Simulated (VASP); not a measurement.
Level of theory: PBE GGA, VASP's PBE PAW potentials (set 64) (plane waves; VASP).

VASP input:

### KPOINTS
```
K-points
0
gamma
 8 8 8
0 0 0
```

INCAR:
```
SYSTEM = CuGaSe2
PREC = Accurate
ENCUT = 500
EDIFF = 1E-6
NELM = 100
ALGO = Normal
LREAL = .FALSE.
LASPH = .TRUE.
ISMEAR = 1
SIGMA = 0.1
GGA = PE
LMAXMIX = 4
LWAVE = .FALSE.
LCHARG = .FALSE.
IBRION = 2
ISIF = 3
NSW = 40
EDIFFG = -0.02
PSTRESS = 200
```

### POSCAR
```
CuGaSe2
1
   -2.7260593250     2.7260593250     5.4010631778
    2.7260593250    -2.7260593250     5.4010631778
    2.7260593250     2.7260593250    -5.4010631778
Ga Cu Se
2 2 4
Direct
  0.5000000000   0.5000000000   0.0000000000
  0.2500000000   0.7500000000   0.5000000000
  0.0000000000   0.0000000000   0.0000000000
  0.7500000000   0.2500000000   0.5000000000
  0.8750000000   0.8827171548   0.5077171548
  0.1172828452   0.6250000000   0.9922828452
  0.3750000000   0.3672828452   0.4922828452
  0.6327171548   0.1250000000   0.0077171548
```

POTCAR, in this order: Ga_d Cu Se (PBE.64 set). Program: vasp_std.

The resulting files:

### OSZICAR
```
       N       E                     dE             d eps       ncg     rms          rms(c)
DAV:   1     0.722126189803E+03    0.72213E+03   -0.31205E+04  5150   0.225E+03
DAV:   2     0.997133266879E+02   -0.62241E+03   -0.60652E+03  5210   0.578E+02
DAV:   3    -0.224946856162E+02   -0.12221E+03   -0.11873E+03  6127   0.217E+02
DAV:   4    -0.319921827088E+02   -0.94975E+01   -0.93786E+01  6971   0.596E+01
DAV:   5    -0.323264294591E+02   -0.33425E+00   -0.33309E+00  7228   0.119E+01    0.128E+01
DAV:   6    -0.322864458636E+02    0.39984E-01   -0.35581E+01  7001   0.971E+01    0.916E+00
DAV:   7    -0.304256764992E+02    0.18608E+01   -0.86606E+00  6620   0.720E+01    0.390E+00
DAV:   8    -0.306627556722E+02   -0.23708E+00   -0.37493E+00  7780   0.225E+01    0.317E+00
DAV:   9    -0.305381077073E+02    0.12465E+00   -0.10345E+00  7222   0.186E+01    0.457E-01
DAV:  10    -0.305421371544E+02   -0.40294E-02   -0.65932E-02  7572   0.388E+00    0.187E-01
DAV:  11    -0.305430797606E+02   -0.94261E-03   -0.11790E-02  7572   0.159E+00    0.137E-01
DAV:  12    -0.305427992276E+02    0.28053E-03   -0.17502E-03  7284   0.870E-01    0.299E-02
DAV:  13    -0.305428176969E+02   -0.18469E-04   -0.23725E-04  6580   0.889E-02    0.147E-02
DAV:  14    -0.305428264713E+02   -0.87744E-05   -0.56301E-05  7545   0.126E-01    0.120E-02
DAV:  15    -0.305428231424E+02    0.33288E-05   -0.18343E-05  5884   0.899E-02    0.351E-03
DAV:  16    -0.305428238700E+02   -0.72762E-06   -0.53049E-06  5020   0.118E-02
   1 F= -.10501368E+02 E0= -.10501494E+02  d E =-.105014E+02
       N       E                     dE             d eps       ncg     rms          rms(c)
DAV:   1    -0.622556386962E+02   -0.31713E+02   -0.44187E+02  5464   0.335E+02    0.576E+01
DAV:   2    -0.693194062267E+02   -0.70638E+01   -0.71162E+02  6526   0.474E+02    0.320E+01
DAV:   3    -0.315200195048E+02    0.37799E+02   -0.18888E+02  7357   0.170E+02    0.135E+01
DAV:   4    -0.265980404126E+02    0.49220E+01   -0.48803E+01  7366   0.175E+02    0.104E+01
DAV:   5    -0.271926888417E+02   -0.59465E+00   -0.17795E+01  6775   0.292E+01    0.735E+00
DAV:   6    -0.267487743483E+02    0.44391E+00   -0.14348E+00  7262   0.225E+01    0.460E+00
DAV:   7    -0.268525108209E+02   -0.10374E+00   -0.90735E-01  7843   0.801E+00    0.310E+00
DAV:   8    -0.267073976548E+02    0.14511E+00   -0.68708E-01  6880   0.158E+01    0.955E-01
DAV:   9    -0.267012889495E+02    0.61087E-02   -0.62037E-02  7649   0.272E+00    0.707E-01
DAV:  10    -0.267017227406E+02   -0.43379E-03   -0.65975E-03  7169   0.571E-01    0.603E-01
DAV:  11    -0.267001153900E+02    0.16074E-02   -0.15314E-03  8753   0.106E+00    0.376E-01
DAV:  12    -0.266990897355E+02    0.10257E-02   -0.28415E-03  8782   0.872E-01    0.178E-01
DAV:  13    -0.266990764246E+02    0.13311E-04   -0.78296E-04  6883   0.235E-01    0.111E-01
DAV:  14    -0.266989422042E+02    0.13422E-03   -0.29219E-04  8692   0.259E-01    0.354E-02
DAV:  15    -0.266989403582E+02    0.18460E-05   -0.96108E-05  7035   0.606E-02    0.920E-03
DAV:  16    -0.266989405729E+02   -0.21467E-06   -0.11634E-05  6554   0.209E-02    0.777E-03
DAV:  17    -0.266989397410E+02    0.83188E-06   -0.38989E-06  4616   0.335E-02
   2 F= -.10084689E+02 E0= -.10084731E+02  d E =0.416679E+00
       N       E                     dE             d eps       ncg     rms          rms(c)
DAV:   1    -0.377531617570E+02   -0.11054E+02   -0.16703E+02  5104   0.252E+02    0.197E+01
DAV:   2    -0.310732626777E+02    0.66799E+01   -0.43147E+01  6332   0.162E+02    0.659E+00
DAV:   3    -0.300680525538E+02    0.10052E+01   -0.87570E+00  7145   0.559E+01    0.573E+00
DAV:   4    -0.294883027886E+02    0.57975E+00   -0.29626E+00  7692   0.236E+01    0.855E-01
DAV:   5    -0.294546741546E+02    0.33629E-01   -0.18332E-01  7230   0.547E+00    0.417E-01
DAV:   6    -0.294487553218E+02    0.59188E-02   -0.95184E-03  7644   0.136E+00    0.177E-01
DAV:   7    -0.294477890612E+02    0.96626E-03   -0.82081E-03  6379   0.641E-01    0.430E-02
DAV:   8    -0.294478208499E+02   -0.31789E-04   -0.50377E-04  6445   0.270E-01    0.286E-02
DAV:   9    -0.294478309571E+02   -0.10107E-04   -0.47305E-05  7676   0.960E-02    0.860E-03
DAV:  10    -0.294478320966E+02   -0.11394E-05   -0.53074E-06  5910   0.404E-02    0.426E-03
DAV:  11    -0.294478320664E+02    0.30141E-07   -0.99096E-07  3209   0.107E-02
   3 F= -.10915875E+02 E0= -.10915978E+02  d E =-.414507E+00
       N       E                     dE             d eps       ncg     rms          rms(c)
DAV:   1    -0.294175335640E+02    0.30299E-01   -0.42659E-02  5296   0.368E+00    0.373E-01
DAV:   2    -0.294160826136E+02    0.14510E-02   -0.22795E-02  5865   0.348E+00    0.175E-01
DAV:   3    -0.294152182827E+02    0.86433E-03   -0.56249E-03  6349   0.177E+00    0.916E-02
DAV:   4    -0.294150515546E+02    0.16673E-03   -0.41995E-04  7083   0.154E-01    0.329E-02
DAV:   5    -0.294150348119E+02    0.16743E-04   -0.10075E-04  6869   0.190E-01    0.746E-03
DAV:   6    -0.294150344361E+02    0.37574E-06   -0.99480E-06  5753   0.261E-02
   4 F= -.10916161E+02 E0= -.10916264E+02  d E =-.414793E+00
       N       E                     dE             d eps       ncg     rms          rms(c)
DAV:   1    -0.294136120721E+02    0.14227E-02   -0.35286E-02  5086   0.730E-01    0.935E-02
DAV:   2    -0.294139200721E+02   -0.30800E-03   -0.38422E-03  7364   0.461E-01    0.332E-02
DAV:   3    -0.294139092251E+02    0.10847E-04   -0.30418E-04  7923   0.307E-01    0.288E-02
DAV:   4    -0.294139041482E+02    0.50769E-05   -0.28701E-05  6924   0.838E-02    0.184E-02
DAV:   5    -0.294139016421E+02    0.25061E-05   -0.10627E-05  6759   0.301E-02    0.568E-03
DAV:   6    -0.294139017379E+02   -0.95803E-07   -0.23669E-06  3587   0.233E-02
   5 F= -.10916844E+02 E0= -.10916946E+02  d E =-.682851E-03
       N       E                     dE             d eps       ncg     rms          rms(c)
DAV:   1    -0.294129542462E+02    0.94740E-03   -0.97075E-03  5086   0.381E-01    0.498E-02
DAV:   2    -0.294130384028E+02   -0.84157E-04   -0.10430E-03  7348   0.237E-01    0.167E-02
DAV:   3    -0.294130359035E+02    0.24993E-05   -0.82484E-05  7926   0.160E-01    0.147E-02
DAV:   4    -0.294130345405E+02    0.13630E-05   -0.81134E-06  5932   0.465E-02    0.887E-03
DAV:   5    -0.294130340406E+02    0.49990E-06   -0.25841E-06  4029   0.154E-02
   6 F= -.10916931E+02 E0= -.10917033E+02  d E =-.770001E-03
```

**OUTCAR**
```
------------------------ aborting loop because EDIFF is reached ----------------------------------------
  FORCE on cell =-STRESS in cart. coord.  units (eV):
  Direction    XX          YY          ZZ          XY          YZ          ZX
  --------------------------------------------------------------------------------------
  Total       18.5081317     18.5081317     18.4878352      0.0000000     -0.0000000      0.0000000
  in kB      200.1300693    200.1300693    199.9106010      0.0000000     -0.0000000      0.0000000
  external PRESSURE =       0.0569132 kB  Pullay stress =     200.0000000 kB
  volume of cell :      148.17
      direct lattice vectors                 reciprocal lattice vectors
    -2.654480485  2.654480485  5.257045714     0.000000000  0.188360775  0.095110453
     2.654480485 -2.654480485  5.257045714     0.188360775  0.000000000  0.095110453
     2.654480485  2.654480485 -5.257045714     0.188360775  0.188360775  0.000000000
 POSITION                                       TOTAL-FORCE (eV/Angst)
 -----------------------------------------------------------------------------------
      0.00000      0.00000      5.25705         0.000000     -0.000000      0.000000
      2.65448     -0.00000      2.62852        -0.000000      0.000000      0.000000
     -0.00000      0.00000      0.00000        -0.000000      0.000000      0.000000
     -0.00000      2.65448      2.62852         0.000000     -0.000000      0.000000
      1.37328      1.32724      6.57131        -0.000536      0.000000      0.000000
      3.98172      1.28120     -1.31426        -0.000000      0.000536     -0.000000
      1.28120      1.32724      1.31426         0.000536     -0.000000     -0.000000
     -1.32724      1.37328      3.94278         0.000000     -0.000536      0.000000
 -----------------------------------------------------------------------------------
    total drift:                                0.000013      0.000013      0.000008
  FREE ENERGIE OF THE ION-ELECTRON SYSTEM (eV)
  ---------------------------------------------------
  free  energy   TOTEN  =       -29.4130340406 eV

  energy  without entropy=      -29.4133387281  energy(sigma->0) =      -29.41313560
  enthalpy is  TOTEN    =       -10.9169311880 eV   P V=       18.4961028527

 reached required accuracy - stopping structural energy minimisation
```
(Selected blocks of OUTCAR.)

CONTCAR:
```
CuGaSe2
   1.00000000000000
    -2.6544804846337748    2.6544804846337748    5.2570457137204487
     2.6544804846337748   -2.6544804846337748    5.2570457137204487
     2.6544804846337748    2.6544804846337748   -5.2570457137204487
  Ga              Cu              Se
     2     2     4
Direct
     0.5000000000000000    0.5000000000000000    0.0000000000000000
     0.2500000000000000    0.7500000000000000    0.5000000000000000
     0.0000000000000000    0.0000000000000000    0.0000000000000000
     0.7500000000000000    0.2500000000000000    0.5000000000000000
     0.8750000000000000    0.8836724006857178    0.5086724006857178
     0.1163275993142822    0.6250000000000000    0.9913275993142822
     0.3750000000000000    0.3663275993142822    0.4913275993142822
     0.6336724006857178    0.1250000000000000    0.0086724006857178
```

OUTCAR:
```
 val. band max:        5.8129352963   @ k =   0.0000   0.0000   0.0000

 cond. band min:       6.7495639262   @ k =   0.0000   0.0000   0.0000


 Fermi energy:         5.8150867932

 k-point     1 :       0.0000    0.0000    0.0000
  band No.  band energies     occupation
      1     -10.2105      2.00000
      2     -10.2105      2.00000
      3     -10.2098      2.00000
      4      -9.9640      2.00000
      5      -9.9455      2.00000
      6      -9.9227      2.00000
      7      -9.9227      2.00000
      8      -9.8584      2.00000
      9      -9.8557      2.00000
     10      -9.8441      2.00000
     11      -9.8255      2.00000
     12      -7.6905      2.00000
     13      -7.6905      2.00000
     14      -7.6882      2.00000
     15      -2.7339      2.00000
     16      -1.3581      2.00000
     17      -0.1998      2.00000
     18       0.1620      2.00000
     19       0.2232      2.00000
     20       0.7920      2.00000
     21       0.7920      2.00000
     22       1.4317      2.00000
     23       1.4317      2.00000
     24       1.6876      2.00000
     25       1.6876      2.00000
     26       1.7629      2.00000
     27       2.8191      2.00000
     28       2.8323      2.00000
     29       2.9819      2.00000
     30       3.4037      2.00000
     31       3.4118      2.00000
     32       3.4118      2.00000
     33       3.5469      2.00000
     34       5.7111      2.05759
     35       5.7111      2.05759
     36       5.8129      1.03641
     37       6.7496     -0.00000
     38       7.3915     -0.00000
     39       8.0320      0.00000
     40       9.8358      0.00000
     41       9.8358      0.00000
     42      10.0794      0.00000
     43      10.7021      0.00000

 k-point     2 :       0.1250    0.0000   -0.0000
  band No.  band energies     occupation
      1     -10.2251      2.00000
      2     -10.2121      2.00000
      3     -10.2067      2.00000
      4     -10.0095      2.00000
      5      -9.9380      2.00000
...
```

Energy and stress use the plane-wave basis of the starting cell.

The compound is CuGaSe2 in the chalcopyrite structure. This run relaxes it under an external pressure of 20 GPa. Symmetry was kept, so distortions that lower it aren't found. Nor were other phases tried: under strong pressure chalcopyrites turn into denser, rocksalt-like structures, so this cell is a compressed chalcopyrite and not necessarily the stable phase. The partial occupations at the top of the valence band come from the Methfessel-Paxton smearing; the crystal has a gap here and isn't a metal.
